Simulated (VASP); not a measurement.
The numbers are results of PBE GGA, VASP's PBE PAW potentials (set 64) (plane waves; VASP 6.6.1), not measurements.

The input files of a VASP run:

### KPOINTS
```
Automatic mesh
0
G
  15 15 15
```

### POSCAR
```
Ir
1.0
  0.0000000000   1.9130300000   1.9006810000
  1.8644190000   0.0000000000   1.9006810000
  1.8644190000   1.9130300000   0.0000000000
Ir
1
Cart
  0.0000000000   0.0000000000   0.0000000000
```

INCAR:
```
ALGO = Normal   ! blocked Davidson
ENCUT = 400
SYSTEM = Ir
LMAXMIX = 6
ISMEAR = 0
LASPH = .TRUE.   ! aspherical one-centre terms
PREC = Accurate
ISIF = 2   ! forces and stress, cell fixed
SIGMA = 0.05
LCHARG = .FALSE.
EDIFF = 1E-6
LREAL = .FALSE.   ! projection in real space or not
NELM = 100
NELECT = 8.98
GGA = PE   ! PBE
LWAVE = .FALSE.
```

POTCAR, in this order: Ir (PBE.64 set). Program: vasp_std.

The cell is charged (+0.02 e), with a uniform compensating background, so its total energy and pressure depend on the zero of the average potential and can't be compared directly with those of the neutral metal. Unless said otherwise, spin-orbit coupling is left out, though it shifts the bands of the heavy elements here.

Q: Estimate the energy per atom (σ→0), pressure, band gap (on the k-mesh).

A: 
energy per atom (σ→0): -8.994 eV/atom
band gap (on the k-mesh): none (metal, semimetal or under 0.01 eV)
pressure: 241.9 kbar

OSZICAR:
```
...
DAV:   5    -0.954750518857E+01   -0.14598E-04   -0.14597E-04 12544   0.678E-02    0.170E+01
DAV:   6    -0.909693168875E+01    0.45057E+00   -0.85898E-01  9680   0.130E+01    0.724E+00
DAV:   7    -0.900084620891E+01    0.96085E-01   -0.31563E-01 11104   0.738E+00    0.151E+00
DAV:   8    -0.899517366188E+01    0.56725E-02   -0.19964E-03  9064   0.684E-01    0.517E-01
DAV:   9    -0.899416720881E+01    0.10065E-02   -0.99727E-04 10992   0.519E-01    0.120E-02
DAV:  10    -0.899417333731E+01   -0.61285E-05   -0.45496E-06 11184   0.205E-02    0.548E-03
DAV:  11    -0.899417357423E+01   -0.23692E-06   -0.14067E-07  7048   0.347E-03
   1 F= -.89941736E+01 E0= -.89936015E+01  d E =-.114416E-02
```

The crystal is fcc Ir with its cell strained to a face-centred orthorhombic one. The cell was not relaxed at this level. The run is one of a series of settings (ISMEAR = 0, NELECT = 8.98, SIGMA = 0.05 against the base run), some of them coarse on purpose.
